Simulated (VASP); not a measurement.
A run of VASP 6.6.1:

Contents of INCAR:

```
PREC     = Accurate       # precision mode
ENCUT    = 520            # plane-wave cutoff, eV
EDIFF    = 1E-7           # SCF threshold, eV
ISMEAR   = -1             # smearing method
SIGMA    = 0.05           # smearing width, eV
LREAL    = Auto         
LASPH    = True           # aspherical terms in the spheres
NELM     = 80             # most SCF steps
ALGO     = Fast           # electronic algorithm
ISIF     = 2              # what is computed and relaxed
LWAVE    = False          # write WAVECAR
LCHARG   = False          # write CHGCAR
GGA      = PE             # functional
IVDW     = 12             # dispersion correction
NBANDS   = 92             # bands
```

KPOINTS

```
Automatic mesh
0
Gamma
  1 1 1
```

File POSCAR:

```
B16H4CN16
1.0
   10.0400000000      0.0000000000      0.0000000000
   -5.0200000000      8.6948950000      0.0000000000
    0.0000000000      0.0000000000     12.0000000000
B N C H
16 16 1 4
Direct
   -0.0111893067     -0.0016216412      0.0635666667
   -0.0018640262      0.2496982425      0.0453333333
   -0.0030386126      0.4928869181      0.0663583333
   -0.0116489776      0.7377777420      0.0787583333
    0.2331919820     -0.0151698209      0.0720666667
    0.2388455847      0.2449023249      0.0662083333
    0.2325565038      0.4840771510      0.0574000000
    0.2483445351      0.7409520184      0.0576833333
    0.4957461190     -0.0065555708      0.0795666667
    0.4891933942      0.2458569080      0.0834833333
    0.4938418524      0.4947155774      0.0690750000
    0.4913863345      0.7350635057      0.0704250000
    0.7382587320     -0.0149167989      0.0738750000
    0.7384503844      0.2380362270      0.0714833333
    0.7495620793      0.4875504535      0.0939166667
    0.7476242706      0.7428381826      0.1010000000
    0.1569046356      0.0806220202      0.0582666667
    0.1568227549      0.3262949121      0.0268333333
    0.1626153414      0.5768442287      0.0611833333
    0.1556626753      0.8178592151      0.0689250000
    0.4091908931      0.0744574834      0.0675333333
    0.4096007406      0.3311138317      0.0754666667
    0.3996768059      0.5698516198      0.0650000000
    0.4200031537      0.8296477416      0.0733333333
    0.6604647248      0.0767461827      0.0755166667
    0.6531724768      0.3173011290      0.0838000000
    0.6661109959      0.5748315535      0.0819083333
    0.6575969375      0.8232416838      0.0808583333
    0.9039460395      0.0722147881      0.0665833333
    0.9105981788      0.3266744452      0.0643750000
    0.9136057905      0.5721518201      0.0947833333
    0.9140692573      0.8256683951      0.0863166667
    1.1519403657      0.2621078230      0.3216750000
    1.0597284916      0.2891581784      0.3209916667
    1.1554376983      0.1880068707      0.3835333333
    1.1521727082      0.2108593606      0.2459833333
    1.2532028816      0.3756687114      0.3224166667
```

Potentials or basis: VASP PAW PBE potentials, release 64 (B, N, C, H).

Command:

```sh
$ cat potpaw_PBE.64/B/POTCAR potpaw_PBE.64/N/POTCAR potpaw_PBE.64/C/POTCAR potpaw_PBE.64/H/POTCAR > POTCAR
$ mpirun -np 1 vasp_gam > vasp.out
```

Hardware: 1 thread of Intel(R) Xeon(R) Platinum 8375C CPU @ 2.90GHz (Ice Lake), on a shared host.

**Question.** Estimate the wall time of this run.

**Answer.** Run time: 4.5 min on 1 thread of Intel(R) Xeon(R) Platinum 8375C CPU @ 2.90GHz (Ice Lake), on a shared host, peak memory 1 GiB. Counts: scf iterations 27, k points 1.
